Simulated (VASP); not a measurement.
Here is the system:

```xyz
2
Lattice="0.0000 2.2871 2.2871 2.2871 0.0000 2.2871 2.2871 2.2871 0.0000" Properties=species:S:1:pos:R:3 pbc="T T T"
Zr     0.0000     0.0000     0.0000
N      2.2871     2.2871     2.2871
```

The numbers are results of MS2 meta-GGA, VASP's PBE PAW potentials (set 64) (plane waves; VASP), not measurements. Run with 520 eV cut-off, 15×15×15 Γ-centred mesh, tetrahedra with Blöchl corrections, potentials Zr_sv N.

**Question.** Give the energies of bands 6 to 11 at the high-symmetry points, in eV from the Fermi level.

**Answer.** 
```
band      Γ      X      U      L      W
----  -----  -----  -----  -----  -----
6     -2.89  -4.87  -5.79  -8.00  -5.70
7     -2.89  -3.61  -5.04  -5.95  -5.03
8     -2.89  -3.41  -4.71  -5.95  -5.03
9     -0.42  -3.41  -0.78   3.08   1.01
10    -0.42   3.65   3.47   3.15   1.01
11    -0.42   4.61   3.74   3.15   4.62
```

It has no gap at this level: it comes out as a metal or semimetal.

The compound is ZrN in the rock salt structure. It was relaxed first. The electron count is odd and the run is not spin-polarised, which forces a metal.
